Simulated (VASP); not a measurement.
These are PBE GGA, VASP's PBE PAW potentials (set 64) (plane waves; VASP 6.6.1) values and carry that method's errors.

VASP ran on this input.

### INCAR
```
SYSTEM  =  C
PREC  =  Normal; ENCUT  =  500; LREAL  =  .FALSE.
LASPH  =  .TRUE.; NBANDS  =  283
EDIFF  =  1E-8; NELM  =  1; ALGO  =  Exact
ISMEAR  =  0; SIGMA  =  0.01
GGA  =  PE
LWAVE  =  .TRUE.; LCHARG  =  .FALSE.
LOPTICS  =  .TRUE.
```

File POSCAR:
```
C
1.0
  0.0000000000   1.7346120000   1.7346120000
  1.7346120000   0.0000000000   1.7346120000
  1.7346120000   1.7346120000   0.0000000000
C
2
Direct
  0.0000000000   0.0000000000   0.0000000000
  0.2500000000   0.2500000000   0.2500000000
```

KPOINTS:
```
Automatic mesh
0
Gamma
4 4 4
0 0 0
```

POTCAR, in this order: C_GW_new (PBE.64 set). Program: vasp_std. Read from the step before: WAVECAR.

The resulting files:

OSZICAR:
```
       N       E                     dE             d eps       ncg     rms          rms(c)
DIA:   1    -0.179260948310E+02   -0.17926E+02    0.00000E+00     0   0.000E+00
   1 F= -.17926095E+02 E0= -.17926095E+02  d E =0.000000E+00
 imaginary and real dielectric function
```

OUTCAR:
```


 plasma frequency squared (from intraband transitions) (eV^2)
  --------------------------------------------------------------------------------------
       0.000       0.000       0.000
       0.000       0.000       0.000
       0.000       0.000       0.000

 plasma frequency squared (from interband transitions, int dw w eps(2)(w)) (eV^2)
  --------------------------------------------------------------------------------------
    1167.957       0.000       0.000       0.000       0.000       0.000
       0.000      -0.000    1167.957       0.000       0.000       0.000
       0.000      -0.000       0.000      -0.000    1167.957       0.000
```
(Selected blocks of OUTCAR.)

### OUTCAR
```
 val. band max:       14.2142629815   @ k =   0.0000   0.0000   0.0000

 cond. band min:      18.8661272129   @ k =   0.2500   0.2500   0.0000



 k-point     1 :       0.0000    0.0000    0.0000
  band No.  band energies     occupation
      1      -8.4192      2.00000
      2      14.2141      2.00000
      3      14.2143      2.00000
      4      14.2143      2.00000
      5      20.0405      0.00000
      6      20.0407      0.00000
      7      20.0407      0.00000
      8      29.5306      0.00000
      9      34.6160      0.00000
     10      41.6452      0.00000
     11      41.6452      0.00000
     12      42.7013      0.00000
     13      42.7013      0.00000
     14      42.7013      0.00000
     15      50.6489      0.00000
     16      64.2940      0.00000
     17      64.2943      0.00000
     18      64.2943      0.00000
     19      84.6826      0.00000
     20      84.6826      0.00000
     21      84.6826      0.00000
     22      89.2070      0.00000
     23      89.2070      0.00000
     24      92.2221      0.00000
     25      92.2221      0.00000
     26      92.2223      0.00000
     27      97.9697      0.00000
     28      97.9699      0.00000
     29      97.9699      0.00000
     30     106.6937      0.00000
     31     117.7850      0.00000
     32     117.7850      0.00000
     33     117.7850      0.00000
     34     123.8237      0.00000
     35     123.8237      0.00000
     36     123.9572      0.00000
     37     123.9573      0.00000
     38     123.9573      0.00000
     39     124.1206      0.00000
     40     124.1206      0.00000
     41     128.9862      0.00000
     42     128.9862      0.00000
     43     128.9862      0.00000
     44     130.1995      0.00000
     45     130.1995      0.00000
     46     130.1996      0.00000
     47     131.4971      0.00000
     48     131.4971      0.00000
     49     131.4972      0.00000
     50     133.6584      0.00000
     51     140.0615      0.00000
     52     141.1070      0.00000
...
```

This step takes the density from the orbitals it reads and diagonalises the Hamiltonian once, to get many empty bands. Its total energy is an ordinary PBE energy, as well converged as those orbitals.

The compound is C in the diamond structure. This cell is one point of a volume scan, at 0.92 of the reference volume. The k-mesh is coarse (spacing up to 0.78 per Å, 2π included), so the numbers may not be converged in it.
